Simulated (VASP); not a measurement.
Crystal: Hf2ZrGe3.

```xyz
6
Lattice="6.0107 0.0000 0.0000 -3.0054 5.2054 0.0000 0.0000 0.0000 3.4509" Properties=species:S:1:pos:R:3 pbc="T T T"
Zr    0.0000    0.0000    0.0000
Hf    0.0000    3.4703    0.0000
Hf    3.0054    1.7351    0.0000
Ge    3.0054    0.0000    1.7255
Ge    1.5027    2.6027    1.7255
Ge   -1.5027    2.6027    1.7255
```

The cell was built by a generator and needn't be a form met in nature.

| Property | Result |
| --- | --- |
| Program | VASP 6.6.1 |
| Task | relaxation of cell and atoms |
| Functional | PBE |
| Potentials or basis | VASP PAW PBE potentials, release 64 (Zr_sv, Hf_pv, Ge_d) |
| Cutoff | 520 eV |
| k mesh | 4 × 4 × 5 |
| Occupations | gaussian, width 0.15 eV |
| Spin | no spin polarisation |

At the start: pressure 31.3 GPa; volume 18.00 Å³/atom.

Q: Where does the relaxation end?

A: Over 11 steps the energy falls by 631.9 meV/atom and the volume is 20.19 Å³/atom (+12.2 %); space group P6/mmm (No. 191, to 0.05 Å).

The path:
| step | energy change (eV) | largest force (eV/Å) | pressure (GPa) | volume (Å³) |
| --- | --- | --- | --- | --- |
| 1 | 0.0000 | 0.0000 | 31.28 | 107.97 |
| 2 | -0.1176 | 0.0000 | -16.35 | 171.41 |
| 3 | -2.6106 | 0.0000 | -3.65 | 134.88 |
| 4 | -2.6210 | 0.0000 | -2.22 | 133.69 |
| 5 | -2.6253 | 0.0000 | -2.61 | 134.23 |
| 6 | -3.0650 | 0.0000 | -1.97 | 130.47 |
| 7 | -3.7414 | 0.0000 | 3.92 | 117.32 |
| 8 | -3.7517 | 0.0000 | 1.49 | 120.45 |
| 9 | -3.7666 | 0.0000 | 2.54 | 118.84 |
| 10 | -3.7224 | 0.0000 | -3.45 | 124.92 |
| 11 | -3.7913 | 0.0000 | 0.12 | 121.15 |

Final structure:
```yaml
crystal:
  lattice:
    - [5.57519, 0.00000, 0.00000]
    - [-2.78760, 4.82826, 0.00000]
    - [0.00000, 0.00000, 4.50065]
  atoms:
    - { symbol: Zr, position: [0.00000, 0.00000, 0.00000] }
    - { symbol: Hf, position: [0.33333, 0.66667, 0.00000] }
    - { symbol: Hf, position: [0.66667, 0.33333, 0.00000] }
    - { symbol: Ge, position: [0.50000, 0.00000, 0.50000] }
    - { symbol: Ge, position: [0.50000, 0.50000, 0.50000] }
    - { symbol: Ge, position: [0.00000, 0.50000, 0.50000] }
```

Caveat: the k mesh is coarse (spacing up to 0.36 Å⁻¹), so the values aren't converged; the relaxation stopped at a loose force limit of 0.08 eV/Å, so its end isn't a converged minimum.

The PBE cell relaxation behind this (6 atoms in its input) took 9.7 min on one MPI rank of Intel Xeon Platinum 8488C (Sapphire Rapids). Launch command: `mpirun -np 1 vasp_std > vasp.out`. The host was shared with other jobs.
